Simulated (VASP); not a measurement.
# Zn12H (a cell with a defect) in VASP: further runs, part 2 of 2

VASP 6.6.1.

### 4 Single point, PBE

Contents of INCAR:

```
  PREC = Accurate
  ENCUT = 520
  EDIFF = 1E-6
  ISMEAR = -1
  SIGMA = 0.15
  LREAL = False
  LASPH = True
  NELM = 80
  ALGO = Normal
  ISIF = 2
  LWAVE = False
  LCHARG = False
  GGA = PE
  NBANDS = 84
```

Contents of KPOINTS:

```
Automatic mesh
0
Gamma
  2 2 2
```

Contents of POSCAR:

```
Zn12H
1.0
    5.3200000000      0.0000000000      0.0000000000
   -3.9900000000      6.9108830000      0.0000000000
    0.0000000000      0.0000000000      4.9369600000
Zn H
12 1
Direct
   -0.0057531585      0.0068153375     -0.0466886505
    0.1647286444      0.2223449594      0.5283210721
    0.0257081403      0.3419968186      0.0130849754
    0.1606933852      0.5407992003      0.5134738787
    0.0086293415      0.6658917536      0.0208832966
    0.1520883019      0.8683984377      0.5219406274
    0.5166661993      0.0061063109     -0.0485521454
    0.6825143422      0.2238787721      0.5152563521
    0.4953262728      0.3391317723     -0.0431439590
    0.6472517274      0.5440549348      0.4494263676
    0.5025458524      0.6793343195     -0.0040915867
    0.6601856075      0.8894955970      0.4731049067
    0.1540046458      0.0563169714      0.2535365893
```

Started as:

```bash
cat potpaw_PBE.64/Zn/POTCAR potpaw_PBE.64/H/POTCAR > POTCAR
mpirun -np 1 vasp_std > vasp.out
```

Run time: 4.5 min. Hardware: 1 thread of Intel Xeon 8259CL, shared host; peak memory 0.33 GiB.

It converged, with:

```
Free energy            : -15.9486 eV
Pressure               : 4.8 GPa
Largest force          : 0.804 eV/Å
Band gap on the k mesh : zero (an odd number of electrons rules out a gap without spin polarisation)
```

Forces on the atoms (eV/Å):
```
Zn   0.153 -0.513 -0.429
Zn   0.171 -0.103 -0.253
Zn  -0.683  0.163  0.098
Zn  -0.143  0.491 -0.005
Zn  -0.182 -0.005 -0.124
Zn  -0.040  0.030  0.068
Zn  -0.363  0.019  0.325
Zn  -0.300 -0.040 -0.315
Zn   0.683  0.388  0.173
Zn   0.227  0.201  0.015
Zn   0.268 -0.267 -0.120
Zn  -0.060 -0.358  0.008
H    0.269 -0.006  0.560
```

Stress tensor (GPa, compression positive):
```
 1.79  2.69 -0.63
 2.69  1.24 -0.39
-0.63 -0.39 11.35
```

Levels at points of the mesh, in eV from the Fermi level:
```csv
k point,band 69,band 70,band 71,band 72,band 73,band 74,band 75,band 76
"(0.00, 0.00, 0.00)",-2.25,-0.79,-0.70,-0.36,0.42,0.63,0.73,1.72
"(0.50, 0.00, 0.00)",-1.71,-1.14,-1.07,-0.94,-0.51,-0.38,0.16,0.43
"(0.00, 0.50, 0.00)",-2.54,-2.39,-2.02,-1.89,0.37,0.78,1.43,1.96
"(0.50, 0.50, 0.00)",-1.99,-1.62,-0.09,-0.02,0.41,0.90,1.35,1.54
"(0.00, 0.00, 0.50)",-2.62,-2.34,-1.85,-1.70,-0.27,0.19,2.03,2.45
"(0.50, 0.00, 0.50)",-1.42,-0.88,-0.74,-0.47,1.33,1.81,2.04,2.23
"(0.00, 0.50, 0.50)",-2.21,-1.81,-1.73,-1.64,-0.37,0.13,0.26,0.35
"(0.50, 0.50, 0.50)",-2.97,-2.77,-2.69,-2.52,2.58,4.23,4.42,4.51
```

Caveat: the k points lie up to 0.64 Å⁻¹ apart, too coarse for converged energies and pressures of a metal.

### 5 Single point, PBE

Contents of INCAR:

```
SYSTEM = Zn12H
  PREC = Accurate
  ENCUT = 520
  EDIFF = 1E-7
  ISMEAR = -1
  SIGMA = 0.15
  LREAL = .FALSE.
  LASPH = .TRUE.
  NELM = 80
  ALGO = Normal
  ISIF = 2
  LWAVE = .FALSE.
  LCHARG = .TRUE.
  GGA = PE
  LELF = .TRUE.
  LVHAR = .TRUE.
  NBANDS = 84
```

Contents of KPOINTS:

```
Automatic mesh
0
G
  2 2 2
  0 0 0
```

Contents of POSCAR:

```
Zn12H
1.0
    5.3200000000      0.0000000000      0.0000000000
   -3.9900000000      6.9108830000      0.0000000000
    0.0000000000      0.0000000000      4.9369600000
Zn H
12 1
Direct
   -0.0207711091     -0.0059905514     -0.0462025214
    0.1510252045      0.2163544080      0.5328177664
    0.0246856578      0.3350946616      0.0292690239
    0.1545130295      0.5451401796      0.5099089318
    0.0122819268      0.6649222683      0.0253192248
    0.1459144704      0.8662568879      0.5388538696
    0.5141186290      0.0037621821     -0.0529880736
    0.6800803330      0.2216359328      0.5143853708
    0.4974370871      0.3374098505     -0.0510435572
    0.6416811109      0.5410885990      0.4413444711
    0.4986417820      0.6765850326     -0.0026737101
    0.6729698030      0.8922304140      0.4751304446
    0.1613734433      0.0609039395      0.3010759658
```

Started as:

```bash
cat potpaw_PBE.64/Zn/POTCAR potpaw_PBE.64/H/POTCAR > POTCAR
mpirun -np 1 vasp_std > vasp.out
```

Run time: 3.5 min. Hardware: 1 thread of Intel Xeon 8259CL, shared host; peak memory 0.34 GiB.

It converged, with:

* Free energy: -15.8969 eV
* Pressure: 4.8 GPa
* Largest force: 0.805 eV/Å
* Band gap on the k mesh: zero (an odd number of electrons rules out a gap without spin polarisation)

Forces on the atoms (eV/Å):
```
Zn   0.564 -0.027  0.321
Zn   0.197  0.558  0.040
Zn  -0.617  0.178  0.005
Zn   0.090  0.264  0.072
Zn  -0.269 -0.085 -0.134
Zn   0.187 -0.101 -0.130
Zn  -0.443  0.083  0.433
Zn  -0.405  0.057 -0.314
Zn   0.562  0.302  0.143
Zn   0.111  0.106  0.113
Zn   0.280 -0.394 -0.055
Zn  -0.460 -0.646 -0.140
H    0.202 -0.296 -0.354
```

Stress tensor (GPa, compression positive):
```
 1.98  2.44 -0.81
 2.44  1.66 -0.44
-0.81 -0.44 10.83
```

Levels at points of the mesh, in eV from the Fermi level:
| k point | band 68 | band 69 | band 70 | band 71 | band 72 | band 73 | band 74 | band 75 | band 76 | band 77 |
| --- | --- | --- | --- | --- | --- | --- | --- | --- | --- | --- |
| (0.00, 0.00, 0.00) | -2.91 | -2.21 | -0.82 | -0.75 | -0.36 | 0.41 | 0.62 | 0.68 | 1.81 | 1.98 |
| (0.50, 0.00, 0.00) | -1.77 | -1.61 | -1.16 | -1.12 | -0.93 | -0.49 | -0.40 | 0.17 | 0.47 | 2.23 |
| (0.00, 0.50, 0.00) | -2.74 | -2.58 | -2.39 | -2.08 | -1.79 | 0.45 | 0.77 | 1.32 | 1.97 | 2.27 |
| (0.50, 0.50, 0.00) | -2.15 | -2.01 | -1.61 | -0.06 | -0.03 | 0.54 | 0.81 | 1.25 | 1.56 | 2.12 |
| (0.00, 0.00, 0.50) | -2.78 | -2.62 | -2.35 | -1.83 | -1.70 | -0.38 | 0.20 | 2.16 | 2.37 | 2.53 |
| (0.50, 0.00, 0.50) | -5.27 | -1.44 | -0.89 | -0.77 | -0.45 | 1.40 | 1.74 | 1.98 | 2.21 | 3.59 |
| (0.00, 0.50, 0.50) | -2.36 | -2.25 | -1.82 | -1.74 | -1.60 | -0.21 | 0.05 | 0.22 | 0.36 | 1.97 |
| (0.50, 0.50, 0.50) | -4.16 | -3.07 | -2.72 | -2.69 | -2.52 | 2.58 | 4.11 | 4.30 | 4.51 | 4.58 |

Caveat: the k points lie up to 0.64 Å⁻¹ apart, too coarse for converged energies and pressures of a metal.

### 6 Single point, PBE

Contents of INCAR:

```
SYSTEM = Zn12H
ALGO = Normal ; EDIFF = 1E-6
ENCUT = 520 ; GGA = PE
ISIF = 2 ; ISMEAR = -1
LASPH = .TRUE. ; LCHARG = .FALSE.
LREAL = .FALSE. ; LWAVE = .FALSE.
NBANDS = 84 ; NELM = 60
PREC = Accurate ; SIGMA = 0.15
```

Contents of KPOINTS:

```
k-points
0
G
  2 2 2
  0 0 0
```

Contents of POSCAR:

```
Zn12H
1.0
    5.3200000000      0.0000000000      0.0000000000
   -3.9900000000      6.9108830000      0.0000000000
    0.0000000000      0.0000000000      4.9369600000
Zn H
12 1
Direct
   -0.0247497263     -0.0023730687     -0.0286005963
    0.1593760088      0.2187419466      0.5475839383
    0.0192271262      0.3243579728      0.0493421053
    0.1459289254      0.5431433292      0.5308529946
    0.0137359312      0.6612469058      0.0103707545
    0.1474210818      0.8648822444      0.5417301335
    0.4979514336     -0.0020547302     -0.0534336920
    0.6966971801      0.2195812026      0.5088961628
    0.5085770562      0.3553959747     -0.0809404978
    0.6341506264      0.5395692562      0.4205624514
    0.5118689371      0.6737199863     -0.0235367514
    0.6618867576      0.8973527695      0.4918411330
    0.1960058758      0.1202885362      0.2629148302
```

Potentials or basis: VASP PAW PBE potentials, release 64 (Zn, H).

Started as:

```bash
cat potpaw_PBE.64/Zn/POTCAR potpaw_PBE.64/H/POTCAR > POTCAR
mpirun -np 1 vasp_std > vasp.out
```

OUTCAR:

```text
SYSTEM = Zn12H
   EDIFF = 1E-6
   ENCUT = 520
   GGA = PE
   ISIF = 2
   ISMEAR = -1
   LASPH = .TRUE.
   LREAL = .FALSE.
   NELM = 60
   PREC = Accurate

 ion  position               nearest neighbor table
   1  0.975  0.998  0.971-  13 1.81  11 2.53   3 2.53   7 2.54   2 2.59   6 2.73  12 2.77   7 2.78
                             5 2.80   9 2.86  12 2.95
   2  0.159  0.219  0.548-  13 1.67   9 2.44   8 2.47   1 2.59  10 2.62  12 2.62   4 2.63   6 2.79
                             3 2.82   3 2.83   8 2.86
   3  0.019  0.324  0.049-   1 2.53   9 2.57   5 2.71   8 2.71  11 2.73   7 2.74   2 2.82   4 2.82
                             2 2.83   9 2.92   4 2.98
   4  0.146  0.543  0.531-   8 2.49   6 2.56   2 2.63  10 2.67  10 2.76   5 2.77  11 2.77  12 2.79
                             3 2.82   5 2.94   3 2.98
   5  0.014  0.661  0.010-  11 2.61   9 2.61   7 2.65  10 2.68   3 2.71   6 2.71  11 2.73   4 2.77
                             1 2.80   4 2.94   6 2.98
   6  0.147  0.865  0.542-   4 2.56   7 2.57  12 2.63   5 2.71   1 2.73  10 2.73  12 2.73   2 2.79
                             8 2.88   5 2.98
   7  0.498  0.998  0.947-   1 2.54   6 2.57  11 2.63   5 2.65   8 2.65  12 2.67   3 2.74   1 2.78
                             9 2.83
   8  0.697  0.220  0.509-   2 2.47  12 2.49   4 2.49   7 2.65   3 2.71   9 2.71  10 2.77   2 2.86
                             6 2.88
   9  0.509  0.355  0.919-   2 2.44  11 2.55   3 2.57   5 2.61   8 2.71  10 2.77  10 2.78   7 2.83
                             1 2.86   3 2.92
  10  0.634  0.540  0.421-   2 2.62  11 2.66   4 2.67   5 2.68   6 2.73   4 2.76   8 2.77   9 2.77
                             9 2.78  12 2.81
  11  0.512  0.674  0.976-   1 2.53   9 2.55   5 2.61   7 2.63  10 2.66   5 2.73   3 2.73   4 2.77
                            12 2.85  12 2.98
  12  0.662  0.897  0.492-   8 2.49   2 2.62   6 2.63   7 2.67   6 2.73   1 2.77   4 2.79  10 2.81
                            11 2.85   1 2.95  11 2.98
  13  0.196  0.120  0.263-   2 1.67   1 1.81

  LATTYP: Found a simple monoclinic cell.
 ALAT       =     5.3200000000
 B/A-ratio  =     0.9280000000
 C/A-ratio  =     1.3228757068
 COS(beta)  =    -0.1889822292

  Lattice vectors:

 A1 = (   5.3200000000,   0.0000000000,   0.0000000000)
 A2 = (   0.0000000000,   0.0000000000,   4.9369600000)
 A3 = (  -1.3300000000,  -6.9108830000,   0.0000000000)

Analysis of symmetry for initial positions (statically):
=====================================================================
 Subroutine PRICEL returns:
 Original cell was already a primitive cell.

 Routine SETGRP: Setting up the symmetry group for a
 simple monoclinic supercell.

 Subroutine GETGRP returns: Found  1 space group operations
 (whereof  1 operations were pure point group operations)
 out of a pool of  4 trial point group operations.

The static configuration has the point symmetry C_1 .

Analysis of symmetry for dynamics (positions and initial velocities):
=====================================================================
 Subroutine PRICEL returns:
 Original cell was already a primitive cell.

 Routine SETGRP: Setting up the symmetry group for a
 simple monoclinic supercell.

 Subroutine GETGRP returns: Found  1 space group operations
 (whereof  1 operations were pure point group operations)
 out of a pool of  4 trial point group operations.

The dynamic configuration has the point symmetry C_1 .

[... 90 lines left out ...]
   ions per type =              12   1
   NGX,Y,Z   is equivalent  to a cutoff of  12.50, 12.50, 13.47 a.u.
   NGXF,Y,Z  is equivalent  to a cutoff of  25.00, 25.00, 26.94 a.u.
 SYSTEM =  Zn12H
   PREC   = accura    normal or accurate (medium, high low for compatibility)
   ISTART =      0    job   : 0-new  1-cont  2-samecut
   ICHARG =      2    charge: 1-file 2-atom 10-const
   ISPIN  =      1    spin polarized calculation?
   LNONCOLLINEAR =      F non collinear calculations
   LSORBIT =      F    spin-orbit coupling
   LASPH  =      T    aspherical Exc in radial PAW
   ENCUT  =  520.0 eV  38.22 Ry    6.18 a.u.   9.89 14.84  9.18*2*pi/ulx,y,z
   NELM   =     60;   NELMIN=  2; NELMDL= -5     # of ELM steps
   EDIFF  = 0.1E-05   stopping-criterion for ELM
   LREAL  =      F    real-space projection
   EDIFFG = 0.1E-04   stopping-criterion for IOM
   NSW    =      0    number of steps for IOM
   IBRION =     -1    ionic relax: 0-MD 1-quasi-New 2-CG
   NFREE  =      0    steps in history (QN), initial steepest desc. (CG)
   ISIF   =      2    stress and relaxation
   ISYM   =      2    0-nonsym 1-usesym 2-fastsym
   POTIM  = 0.5000    time-step for ionic-motion
   TEBEG  =    0.0;   TEEND  =   0.0 temperature during run
   PSTRESS=    0.0 pullay stress
   NELECT =     145.0000    total number of electrons
   NUPDOWN=      -1.0000    fix difference up-down
   EMIN   =  10.00;   EMAX   =-10.00  energy-range for DOS
   EFERMI =   0.00;   METHOD = LEGACY
   ISMEAR =    -1;   SIGMA  =   0.15  broadening in eV -4-tet -1-fermi 0-gaus
   EFERMI_NEDOS =   21; number of points for ismear=-14 and -15
   IALGO  =     38    algorithm
   IMIX   =      4    mixing-type and parameters
     AMIX     =   0.40;   BMIX     =  1.00
     AMIX_MAG =   1.60;   BMIX_MAG =  1.00
  volume/ion in A,a.u.               =      13.96        94.22
  Fermi-wavevector in a.u.,A,eV,Ry     =   1.519017  2.870525 31.394246  2.307412
  Thomas-Fermi vector in A             =   2.628059
   LORBIT       =      0    0 simple, 1 ext, 2 COOP (PROOUT), +10 PAW based schemes
   GGA     = PE    functional components
   LHFCALC =     F    Hartree Fock is set to
   AEXX    =    0.0000 exact exchange contribution
   IVDW    =     0    specifies the selected vdW correction
   LEPSILON=     F    determine dielectric tensor
   LRPA    =     F    only Hartree local field effects (RPA)
 non-spin polarized calculation
  energy-cutoff  :      520.00
  volume of cell :      181.51
 maximum number of plane-waves:      4912
 NGX is ok and might be reduce to    40
   NGX = 19   NGY = 29   NGZ = 19

 number of electron     144.9999998 magnetization

 Free energy of the ion-electron system (eV)
  ---------------------------------------------------
  ext. energy  EPLUGINS =         0.00000000
  ---------------------------------------------------
  free energy    TOTEN  =       -15.63659542 eV

  energy without entropy =      -15.39734191  energy(sigma->0) =      -15.51696866

 E-fermi :   3.0904     XC(G=0): -11.6265

 val. band max:        3.0857613149   @ k =   0.5000   0.5000   0.0000
 cond. band min:       3.1442491651   @ k =   0.0000   0.5000   0.5000
 fundamental gap:      0.0584878502
 Fermi energy:         3.0904225098

 k-point     1 :       0.0000    0.0000    0.0000
  band No.  band energies     occupation
      1      -7.5994      2.00000
      2      -5.5738      2.00000
      3      -5.4643      2.00000
      4      -5.3550      2.00000
      5      -5.3286      2.00000
      6      -5.2913      2.00000
[... 685 lines left out ...]
     83       8.5944      0.00000
     84       8.6933      0.00000

------------------------ aborting loop because EDIFF is reached ----------------------------------------

  FORCE on cell =-STRESS in cart. coord.  units (eV):
  Direction    XX          YY          ZZ          XY          YZ          ZX
  --------------------------------------------------------------------------------------
  -------------------------------------------------------------------------------------
  Total        2.7127137      3.3623694     13.6136481      2.9017391     -0.3649434     -0.4642775
  in kB       23.9447197     29.6791343    120.1656448     25.6132192     -3.2213010     -4.0981080
  external PRESSURE =      57.9298329 kB  Pullay stress =       0.0000000 kB

 VOLUME and BASIS-vectors are now :
 -----------------------------------------------------------------------------
  energy-cutoff  :      520.00
  volume of cell :      181.51
      direct lattice vectors                 reciprocal lattice vectors
     5.320000000  0.000000000  0.000000000     0.187969925  0.108524482  0.000000000
    -3.990000000  6.910883000  0.000000000     0.000000000  0.144699310  0.000000000
     0.000000000  0.000000000  4.936960000     0.000000000  0.000000000  0.202553798

 POSITION                                       TOTAL-FORCE (eV/Angst)
 -----------------------------------------------------------------------------------
      1.20780      6.89448      4.79576         0.660608     -0.293716      0.027589
     -0.02490      1.51170      2.70340         0.175612      0.039969      0.021927
     -1.19190      2.24160      0.24360        -0.698075      0.507701     -0.043249
     -1.39080      3.75360      2.62080         0.171457      0.430280     -0.186234
     -2.56530      4.56980      0.05120        -0.079384      0.077399      0.245707
     -2.66660      5.97710      2.67450        -0.283154     -0.073924     -0.396023
     -1.33270      6.89668      4.67316        -0.278181      0.264881      0.662312
      2.83030      1.51750      2.51240        -0.991582      0.063530     -0.239493
      1.28760      2.45610      4.53736         0.871256      0.010576      0.343526
      1.22080      3.72890      2.07630         0.168717      0.359573      0.136781
      0.03500      4.65600      4.82076        -0.152311     -0.124484      0.116881
     -0.05920      6.20150      2.42820         0.142925     -0.996544     -0.350517
      0.56280      0.83130      1.29800         0.292112     -0.265241     -0.339208
 -----------------------------------------------------------------------------------
    total drift:                               -0.000180     -0.000247      0.002532

  FREE ENERGIE OF THE ION-ELECTRON SYSTEM (eV)
  ---------------------------------------------------
  free  energy   TOTEN  =       -15.6365954203 eV

  energy  without entropy=      -15.3973419066  energy(sigma->0) =      -15.51696866
```

Wall time 2.7 min (1 thread of Intel Xeon 8259CL, shared host); peak memory 0.33 GiB.

What came out:

* Free energy: -15.6366 eV
* Pressure: 5.8 GPa
* Largest force: 1.066 eV/Å
* Band gap on the k mesh: zero (an odd number of electrons rules out a gap without spin polarisation)

Forces on the atoms (eV/Å):
```
Zn   0.661 -0.294  0.028
Zn   0.176  0.040  0.022
Zn  -0.698  0.508 -0.043
Zn   0.171  0.430 -0.186
Zn  -0.079  0.077  0.246
Zn  -0.283 -0.074 -0.396
Zn  -0.278  0.265  0.662
Zn  -0.992  0.064 -0.239
Zn   0.871  0.011  0.344
Zn   0.169  0.360  0.137
Zn  -0.152 -0.124  0.117
Zn   0.143 -0.997 -0.351
H    0.292 -0.265 -0.339
```

Levels at points of the mesh, in eV from the Fermi level:
| k point | band 70 | band 71 | band 72 | band 73 | band 74 | band 75 |
| --- | --- | --- | --- | --- | --- | --- |
| (0.00, 0.00, 0.00) | -0.83 | -0.70 | -0.40 | 0.37 | 0.66 | 0.79 |
| (0.50, 0.00, 0.00) | -1.22 | -1.03 | -0.94 | -0.48 | -0.43 | 0.29 |
| (0.00, 0.50, 0.00) | -2.33 | -2.06 | -1.87 | 0.43 | 0.71 | 1.48 |
| (0.50, 0.50, 0.00) | -1.65 | -0.06 | 0.00 | 0.44 | 0.92 | 1.44 |
| (0.00, 0.00, 0.50) | -2.17 | -1.83 | -1.67 | -0.30 | 0.19 | 2.19 |
| (0.50, 0.00, 0.50) | -0.96 | -0.84 | -0.43 | 1.22 | 1.76 | 1.99 |
| (0.00, 0.50, 0.50) | -1.82 | -1.69 | -1.57 | -0.41 | 0.05 | 0.21 |
| (0.50, 0.50, 0.50) | -2.74 | -2.74 | -2.41 | 2.55 | 4.03 | 4.08 |

Caveat: the k points lie up to 0.64 Å⁻¹ apart, too coarse for converged energies and pressures of a metal; the atoms stand as in a frame of molecular dynamics.

### 7 Overview

```csv
cell,gap on the mesh (eV),pressure (GPa),largest force (eV/Å)
"as given, atomic positions A",none,3.5,0.05
"as given, atomic positions B",none,3.8,0.37
"as given, atomic positions C",none,4.8,0.80
"as given, atomic positions D",none,4.8,0.81
"as given, atomic positions E",none,5.8,1.07
```

Alike in all rows: task single point; level PBE; potentials or basis VASP PAW PBE potentials, release 64 (Zn, H); no spin polarisation; k mesh 2 × 2 × 2; cutoff (eV) 520; smearing fermi-dirac 0.15 eV.

Caveats: all runs use coarse meshes; the atoms stand as in a frame of molecular dynamics (at least some runs).

Absolute energies hang on the potentials; compare differences alone.

The gap in the log of VASP goes by the Fermi energy; the results here count the filled bands.